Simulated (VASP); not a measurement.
A convergence study with VASP on ZrS2 (atoms displaced from the space group 164 structure): a few settings are varied, all else stays as given below, so the limit is that of these other settings. The cell's lengths are 1 % over those of the tabulated start and one atom is moved, so it is off equilibrium.

```
ZrS2
1.0
    1.84830    -3.20135     0.00000
    1.84830     3.20135     0.00000
    0.00000     0.00000     5.87820
Zr S
1 2
Cartesian
  0.00000   0.00000   0.00000
  1.84830   1.06712   1.46955
  1.90890  -1.06712   4.40865
```

Level of theory: PBE GGA, VASP's PBE PAW potentials (set 64) (plane waves; VASP 6.6.1). The last row used: LREAL = Auto, 600 eV cut-off, 6×6×3 Γ-centred mesh, Gaussian smearing of 0.050 eV, potentials Zr_sv S.

Gaps are read on the run's mesh, which can miss a band edge.

| setting | E (eV/atom) | pressure (GPa) | largest force (eV/Å) | gap on the mesh (eV) | plane waves |
|---|---|---|---|---|---|
| ENCUT = 300, LREAL = .FALSE., PREC = Normal | -7.1252 | -1.45 | 0.400 | 0.849 | 833 |
| ENCUT = 400, LREAL = .FALSE., PREC = Normal | -7.1274 | -1.19 | 0.413 | 0.848 | 1284 |
| ENCUT = 500, LREAL = .FALSE., PREC = Normal | -7.1276 | -1.17 | 0.415 | 0.848 | 1785 |
| ENCUT = 600, LREAL = .FALSE., PREC = Normal | -7.1277 | -1.14 | 0.416 | 0.848 | 2340 |
| ENCUT = 500, LREAL = .FALSE., PREC = Accurate | -7.1276 | -1.17 | 0.415 | 0.848 | 1785 |
| ENCUT = 600, LREAL = .FALSE., PREC = Accurate | -7.1277 | -1.14 | 0.416 | 0.848 | 2340 |
| ENCUT = 300, LREAL = Auto, PREC = Normal | -7.1253 | -1.45 | 0.401 | 0.849 | 833 |
| ENCUT = 400, LREAL = Auto, PREC = Normal | -7.1274 | -1.24 | 0.416 | 0.848 | 1284 |
| ENCUT = 500, LREAL = Auto, PREC = Normal | (withheld) | (withheld) | 0.415 | 0.848 | 1785 |
| ENCUT = 600, LREAL = Auto, PREC = Normal | -7.1278 | -1.19 | 0.416 | 0.848 | 2340 |
| ENCUT = 300, LREAL = Auto, PREC = Accurate | -7.1253 | -1.46 | 0.401 | 0.849 | 833 |
| ENCUT = 400, LREAL = Auto, PREC = Accurate | -7.1276 | -1.19 | 0.413 | 0.848 | 1284 |
| ENCUT = 500, LREAL = Auto, PREC = Accurate | -7.1280 | -1.18 | 0.416 | 0.848 | 1785 |
| ENCUT = 600, LREAL = Auto, PREC = Accurate | -7.1280 | -1.14 | 0.416 | 0.848 | 2340 |

Q: What belongs in the gaps?

A: 
- ENCUT = 500, LREAL = Auto, PREC = Normal, E (eV/atom): -7.1283
- ENCUT = 500, LREAL = Auto, PREC = Normal, pressure (GPa): -1.16

Left out are rungs that failed or repeat a setting and relaxations that didn't move; long series are thinned to 24 rows.

The compound is ZrS2 in the 1T layered structure. The cell was not relaxed at this level, it is distorted from the ideal structure.
